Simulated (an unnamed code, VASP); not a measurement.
## AlP (honeycomb AlP bilayer, AB): VASP beside the unnamed code

Aim: how closely do two programs agree when they are given the same cell, functional and k mesh? Of the first pair: The structure shown is the start of the unnamed-code relaxation below; VASP solves that cell, so the two are compared at the walk's first step.

Calculated with the unnamed code; plane waves, with VASP 6.6.1 beside it; PBE with D3(BJ).

### 1. The structure

The cell holds 4 atoms: 2 P and 2 Al. Cell: a = 3.940 Å, b = 3.940 Å, c = 38.400 Å, α = 90.0°, β = 90.0°, γ = 120.0°. Vacuum lies along c.

### 2. The unnamed code: relaxation, PBE with D3(BJ)

The unnamed code runs on its default PAW (the set named soft_2) files.

The two programs are compared at the cell with which this relaxation starts, whose forces are those of its first step.

input.yaml reads:

```yaml
crystal:
  lattice:
    - [3.94, 0.0, 0.0]
    - [-1.97, 3.4121400909, 0.0]
    - [0.0, 0.0, 38.3999999991]
  atoms:
    - { symbol: P, position: [0.6666666667, 0.3333333333, 0.4518229167] }
    - { symbol: Al, position: [0.3333333333, 0.6666666667, 0.4596354167] }
    - { symbol: P, position: [0.0, 0.0, 0.5403645833] }
    - { symbol: Al, position: [0.6666666667, 0.3333333333, 0.5481770833] }
  periodic: [true, true, false]
kpoints:
  mp_grid: { grid: [12, 12, 1] }
hamiltonian:
  xc: pbe
  dispersion: d3bj
scf:
  occupations: { method: fermi_dirac, width: 0.05 }
  convergence: { dr2_threshold: 1.0e-09 }
relax:
  f_tol: 0.004
  max_steps: 90
  cell: {}
output:
  write_potential: true
  write_density: true
  volumetric_format: npy
```

The run is started by

```sh
$ dft run input.yaml --threads 4 --pin off --max-ram 8192MiB --backend cpu --events-out ev --progress --plain --runs-dir out
```

Numbers of over 12 decimals in the logs are rounded to 6 here.

Output:

```text
Warning: relax.cell: scf.convergence.dr2_threshold = 1e-9 eV is looser than the 2.13117374475e-10 eV advised for a relaxation that steers and ends on the stress (1e-10 eV for each atom of the cell: 4, times the square of relax.cell.stress_2d_tol = 0.05 N/m over 13.7 Å (the atoms' height at the walk's start and 5 Å past either face), 3.650e-2 GPa, over a crystal's default 0.05). What an SCF threshold leaves in a stress goes as its square root, and in the free energy as the threshold itself, and one threshold admits the most on a small cell: [figures from the program's tests cut] Set scf.convergence.dr2_threshold to 2.13117374475e-10 eV or tighter. [rest of the remark cut]
Engine: dft, x86_64-unknown-linux-gnu
Pseudopotentials: kind: paw
Pseudopotential: P, paw, valence charge 5, recommended cutoff 420 eV (normal), P.paw
Pseudopotential: Al, paw, valence charge 3, recommended cutoff 420 eV (normal), Al.paw
Functional definition: PBE
  parameter kappa = 0.804
  parameter beta = 0.066725
  exchange = pbe_x(kappa = kappa, mu = beta*pi^2/3)
  correlation = pbe_c(beta = beta)
Crystal: 4 atoms, lattice volume = 516.243 Å³
Basis set: ecut = 420 eV, 10197 PW (Γ), exchange–correlation on 54×54×540 points (8 copies of the dense FFT grid, shifted against one another)
Bands: 12, of which v1, the nominal top of the filled ones, is band 8 counted from 1 (7 counted from 0)
Symmetry: 6 space group operations
Space group: P3m1 (ITA 156), of the structure as read, at distance tolerance 8.0e-5 Å
k-points: 19 of 144 (time reversal used)
Non-local potential: P, projectors of the file, l = 0: 2, l = 1: 2, l = 2: 2
Non-local potential: Al, projectors of the file, l = 0: 2, l = 1: 2, l = 2: 1
PAW form: soft (Blöchl's): semilocal exchange-correlation on the pseudo side does not see the compensation charge
PAW one-centre angular grid: P, 110 points (default); XC on 64 Gauss nodes
PAW one-centre angular grid: Al, 110 points (default); XC on 64 Gauss nodes
Initial density: superposition of atomic densities (neutral atoms: chi_scale 0, normalization atom), corrected by the library's trained network
Initial wavefunctions: pseudopotential atomic-orbital guess
Functional: x = pbe(κ = 0.804, μ = 0.219515), c = pbe(β = 0.066725)
SCF iter   1: F=—  HF=-2587.576464 eV  |F-HF|=—  |Δ(HF+E_count)|=         —  Δρ=1.54e-3  dr2=4.90e-2  ethr=1.77e-3  ⟨swp⟩=13.1  Hψ=2762  notcnv=0
preconditioner: auto → Resta (q_TF=auto, 1.529 Å⁻¹)  ε∞=1.8  [insulator: Δε(μ)=1.321 eV  Ē_g=7.538 eV  σ=0.050 eV  W_gap=1.00  n_scr=18 (ndim 8)  ℏωp=6.5 eV  f_vac=0.774  D(μ)=0.00/eV (n_scr^D=0)  ε∞_Penn≈1.8  vacuum switching on, ρ_ref=4.1e-3 e/Å³]
SCF iter   2: F=—  HF=-2587.576349 eV  |F-HF|=—  |Δ(HF+E_count)|=   1.14e-4  Δρ=9.01e-4  dr2=3.57e-2  ethr=3.06e-4  ⟨swp⟩=4.3  Hψ=654  notcnv=0
SCF iter   3: F=—  HF=-2587.571886 eV  |F-HF|=—  |Δ(HF+E_count)|=   4.46e-3  Δρ=4.74e-4  dr2=2.53e-3  ethr=2.23e-4  ⟨swp⟩=3.8  Hψ=465  notcnv=0
SCF iter   4: F=—  HF=-2587.572010 eV  |F-HF|=—  |Δ(HF+E_count)|=   1.24e-4  Δρ=1.64e-4  dr2=3.40e-4  ethr=1.58e-5  ⟨swp⟩=2.7  Hψ=411  notcnv=0
SCF iter   5: F=—  HF=-2587.572094 eV  |F-HF|=—  |Δ(HF+E_count)|=   8.42e-5  Δρ=5.58e-5  dr2=1.99e-5  ethr=2.12e-6  ⟨swp⟩=2.7  Hψ=417  notcnv=0
SCF iter   6: F=—  HF=-2587.572127 eV  |F-HF|=—  |Δ(HF+E_count)|=   3.27e-5  Δρ=2.20e-5  dr2=2.44e-6  ethr=1.24e-7  ⟨swp⟩=2.4  Hψ=405  notcnv=0
SCF iter   7: F=—  HF=-2587.572126 eV  |F-HF|=—  |Δ(HF+E_count)|=   5.81e-7  Δρ=2.47e-6  dr2=5.30e-8  ethr=1.53e-8  ⟨swp⟩=2.8  Hψ=441  notcnv=0
SCF iter   8: F=—  HF=-2587.572128 eV  |F-HF|=—  |Δ(HF+E_count)|=   2.40e-6  Δρ=7.33e-7  dr2=4.47e-9  ethr=3.31e-10  ⟨swp⟩=2.9  Hψ=455  notcnv=0
SCF iter   9: F=-2587.572128 eV  HF=-2587.572128 eV  |F-HF|=3.18e-10  |Δ(HF+E_count)|=   3.77e-9  Δρ=1.82e-7  dr2=2.78e-10  ethr=6.25e-12  ⟨swp⟩=11.9  Hψ=1853  notcnv=0
SCF 1 converged in 9 iterations: F = -2587.572128 eV  dr2 = 2.78e-10
  greatest PAW one-centre occupation: 0.783 electrons in one spin orbital (limit 2), on the P atom at site 2 (counted from 0), in its partial waves of l = 0
relax step   1: F+E_penalty+E_count = -2587.57212832 eV  Δ(F+E_penalty+E_count) = +0.000e0 eV  max|allowed force component| = 3.382e-1 eV/Å  Δτ_max = 0.0000 Å  P = -1.577 N/m  Ω = 516.243 Å³  fix = [c, alpha, beta]  reactions: c -0.000 N/m  (9 SCF iters, accepted)
[...]
relax step  11: F+E_penalty+E_count = -2588.08874733 eV  Δ(F+E_penalty+E_count) = -8.918e-5 eV  max|allowed force component| = 1.951e-2 eV/Å  Δτ_max = 0.0088 Å  P = -0.058 N/m  Ω = 492.913 Å³  energy of the carried Pulay correction = +7.687e-4 eV  fix = [c, alpha, beta]  reactions: c -0.000 N/m  (8 SCF iters, accepted)
[...]
relax step  12: F+E_penalty+E_count = -2588.08881596 eV  Δ(F+E_penalty+E_count) = -6.863e-5 eV  max|allowed force component| = 4.727e-4 eV/Å  Δτ_max = 0.0028 Å  P = -0.002 N/m  Ω = 492.592 Å³  energy of the carried Pulay correction = +7.796e-4 eV  fix = [c, alpha, beta]  reactions: c -0.000 N/m  (8 SCF iters, accepted)
[...]
relax step  13: F+E_penalty+E_count = -2588.08829061 eV  Δ(F+E_penalty+E_count) = +5.253e-4 eV  max|allowed force component| = 3.882e-4 eV/Å  Δτ_max = 0.0000 Å  P = -0.013 N/m  Ω = 492.592 Å³  fix = [c, alpha, beta]  reactions: c -0.000 N/m  stress off target by 1.28e-2 N/m on what of the cell is left free  SCF on the basis re-selected at this cell (its energy is not comparable with the rows above)  (6 SCF iters)
basis re-selected at this cell: Δ(F+E_penalty+E_count) = +5.253e-4 eV, ΔP = -0.011 N/m vs the last step (what re-selecting the basis moved, of the pressure what is left beyond the Pulay correction that the steps carried, after the strain that the cell walked since its last selection, with what the two solves' SCF thresholds leave and, on support functions, any second-order correction that the steps lacked; it is no m [...]
SCF converged after 6 iterations
Free energy (F): -2588.088291 eV
Harris-Foulkes:  -2588.088291 eV  (|F-HF|=2.00e-11)
Internal energy: -2588.088273 eV  (E = F + TS)
E sigma→0 (E₀):  -2588.088282 eV
Entropy (-TS):   -0.000018 eV (-0.004 meV/atom)
Fermi energy:    -5.434967 eV
--- Per-component energies (eV) ---
  E_band       = -163.293164
  E_kinetic    = 185.618431
  E_local      = -14189.897278  (includes V_loc(G=0)·N_el)
  E_nonlocal   = 89.169550
  E_hartree    = 6976.332095
  E_xc         = -201.650174
  E_vxc        = -178.193374  (∫ρ·V_xc dr)
  E_paw        = -2073.712308  (= ΣΔE_a)
  E_vpaw       = -22.654691  (= ΣTr[D̂ρ^β])
  E_aug_tail   = 0.000003  (compensation charges beyond the density's cutoff)
  E_ewald      = 6626.935829
  E_disp       = -0.884421  (pairwise vdW)
  E_smearing   = -0.000018  (= −TS)
  E_closure    = -0.000000  (closes the sum)
  Σ components = -2588.088291   (vs F -2588.088291, Δ=0.00e0)
--- Forces (eV/Å), atoms counted from 1 ---
  atom   1  P     -0.00000000    -0.00000000     0.00038728
  atom   2  Al     0.00000000     0.00000000    -0.00026574
  atom   3  P     -0.00000000    -0.00000000     0.00025181
  atom   4  Al     0.00000000     0.00000000    -0.00037717
  max |Σ_I F_I| component: 3.82e-6 eV/Å
--- 2D stress c σ (N/m, compression-positive) ---
       -0.012825       0.000000      -0.000000
        0.000000      -0.012825      -0.000000
       -0.000000      -0.000000      -0.000000
  P = ½ c Tr σ = -0.0128 N/m
--- Band table (eV; the first three rows and the last of 19) ---
  k-point 0: bands = [... 4 lower, -6.9005, -6.3858, -5.9653, -5.9653, -3.3709, -2.7485, -1.8178, -1.8178]
  k-point 1: bands = [... 4 lower, -7.0316, -6.4148, -6.3100, -6.0377, -3.0746, -2.4817, -1.8834, -1.5948]
  k-point 2: bands = [... 4 lower, -7.3342, -7.2999, -6.2359, -6.1936, -3.3235, -2.1386, -1.8057, -1.0130]
  k-point 18: bands = [... 4 lower, -9.7482, -9.0113, -7.3243, -6.0660, -4.4881, -1.8247, -1.0440, 0.3333]
  the weakly bound empty levels are not read free of the cell's end (no_gap_told)
--- Relaxed structure (12 steps of the walk, 12 accepted, 1 SCFs on fresh bases) ---
  F+E_penalty+E_count = -2588.08829061 eV   max|allowed force component| = 3.882e-4 eV/Å   (the final SCF, on the basis selected at the relaxed cell)
  cell:  # Å, volume = 492.5924 Å³
    - [3.848690, -3.379154986257258e-18, 0]
    - [-1.924345, 3.333063, 0]
    - [0, 0, 38.3999999991]
  atoms:
    - { symbol: P, position: [0.666667, 0.333333, 0.456527] }
    - { symbol: Al, position: [0.333333, 0.666667, 0.473482] }
    - { symbol: P, position: [2.161766815306175e-17, -9.251858538489118e-17, 0.544311] }
    - { symbol: Al, position: [0.666667, 0.333333, 0.525680] }
```

The job ended after 78 s (4 threads of Intel Xeon Platinum 8259CL at 2.50GHz (Skylake/Cascade Lake), shared host; peak memory 0.78 GiB).

Reading the cycles: dr2 is the Hartree energy of the density residual (eV), the measure of convergence; HF is the Harris–Foulkes estimate of the energy, which meets the free energy F at convergence.

### 3. VASP: single point, PBE with D3(BJ), start cell, pair 1

The same cell, functional, mesh and smearing now go to VASP, with its own data sets.

Lines of VASP's logs that name or quote its potential files are left out.

INCAR reads:

```
SYSTEM = AlP
PREC = Accurate
ENCUT = 400
EDIFF = 1E-06
NELM = 120
ISMEAR = -1
SIGMA = 0.05
LREAL = .FALSE.
ALGO = Normal
GGA = PE
IVDW = 12
NBANDS = 14
LORBIT = 11
LWAVE = .FALSE.
LCHARG = .FALSE.
ISIF = 2
LDIPOL = .TRUE.
IDIPOL = 3
DIPOL = 0.5 0.5 0.5
LVHAR = .TRUE.
LASPH = .TRUE.
GGA_COMPAT = .FALSE.
EFERMI = MIDGAP
NELMDL = -8
```

POSCAR reads:

```
AlP
1.0
    3.9400000000      0.0000000000      0.0000000000
   -1.9700000000      3.4121400000      0.0000000000
    0.0000000000      0.0000000000     38.4000000000
P Al
2 2
Direct
    0.6666666667      0.3333333333      0.4518229167
    0.0000000000      1.0000000000      0.5403645833
    0.3333333334      0.6666666666      0.4596354167
    0.6666666667      0.3333333333      0.5481770833
```

KPOINTS reads:

```
Automatic mesh
0
Gamma
12 12 1
0 0 0
```

The projector-augmented-wave data sets are P and Al (PBE family, release 64).

The run is started by

```sh
$ mpirun -np 1 vasp_std
```

Output:

```text
[banner, memory and clock lines left out]
running    1 mpi-ranks, on    1 nodes
 distrk:  each k-point on    1 cores,    1 groups
 distr:  one band on    1 cores,    1 groups

 POSCAR found type information on POSCAR P Al
 POSCAR found :  2 types and       4 ions
 LDA part: xc-table for (Slater+PW92), standard interpolation
 POSCAR, INCAR and KPOINTS ok, starting setup
 FFT: planning ... GRIDC
 FFT: planning ... GRID_SOFT
 FFT: planning ... GRID
 WAVECAR not read
 entering main loop
       N       E                     dE             d eps       ncg     rms          rms(c)
DAV:   1     0.889759590809E+02    0.88976E+02   -0.35805E+03   532   0.580E+02
DAV:   2    -0.633741677578E+01   -0.95313E+02   -0.88278E+02   912   0.116E+02
DAV:   3    -0.193551906844E+02   -0.13018E+02   -0.12835E+02   702   0.494E+01
DAV:   4    -0.198893768099E+02   -0.53419E+00   -0.53308E+00   718   0.131E+01
DAV:   5    -0.199071276201E+02   -0.17751E-01   -0.17741E-01   778   0.244E+00
DAV:   6    -0.199080057340E+02   -0.87811E-03   -0.87810E-03   820   0.563E-01
DAV:   7    -0.199080216916E+02   -0.15958E-04   -0.15958E-04   802   0.644E-02
DAV:   8    -0.199080219910E+02   -0.29936E-06   -0.29942E-06   730   0.979E-03    0.645E+00
DAV:   9    -0.188224540098E+02    0.10856E+01   -0.16297E+00   718   0.635E+00    0.397E+00
DAV:  10    -0.186966392309E+02    0.12581E+00   -0.62233E-01   742   0.372E+00    0.200E+00
DAV:  11    -0.186814476603E+02    0.15192E-01   -0.41322E-02   754   0.127E+00    0.463E-01
DAV:  12    -0.186803074155E+02    0.11402E-02   -0.83718E-03   754   0.586E-01    0.175E-01
DAV:  13    -0.186799851124E+02    0.32230E-03   -0.12560E-03   834   0.194E-01    0.139E-01
DAV:  14    -0.186794005350E+02    0.58458E-03   -0.62818E-04   748   0.114E-01    0.566E-02
[...]
DAV:  20    -0.186801827010E+02   -0.50270E-04   -0.18752E-06   706   0.610E-03    0.520E-03
DAV:  21    -0.186802097717E+02   -0.27071E-04   -0.40151E-07   566   0.303E-03    0.225E-03
DAV:  22    -0.186802584282E+02   -0.48657E-04   -0.28075E-06   646   0.450E-03    0.222E-03
DAV:  23    -0.186802774426E+02   -0.19014E-04   -0.41751E-07   642   0.186E-03    0.166E-03
DAV:  24    -0.186802902772E+02   -0.12835E-04   -0.26094E-07   556   0.139E-03    0.695E-04
DAV:  25    -0.186802985367E+02   -0.82595E-05   -0.33033E-07   586   0.139E-03    0.595E-04
DAV:  26    -0.186803006756E+02   -0.21388E-05   -0.44205E-08   554   0.601E-04    0.244E-04
DAV:  27    -0.186803014132E+02   -0.73758E-06   -0.12899E-08   554   0.309E-04
   1 F= -.19443395E+02 E0= -.19443395E+02  d E =-.109768E-06
```

[end of part 1 of 2]

[Lines on the potential files, build, host, timing and source positions are cut from VASP's logs without a mark.]

[Logs are printed without paths, hosts, clocks, repeated set-up lines and the standing remarks that a program may print on its own settings, such as how far it seeks lower states.]

[Hosts, paths, dates, database ids (printed as entryN), source tags and the programs' standing remarks are cut or masked in the printed files.]

[VASP runs that did not converge can be left out without a line of their own.]
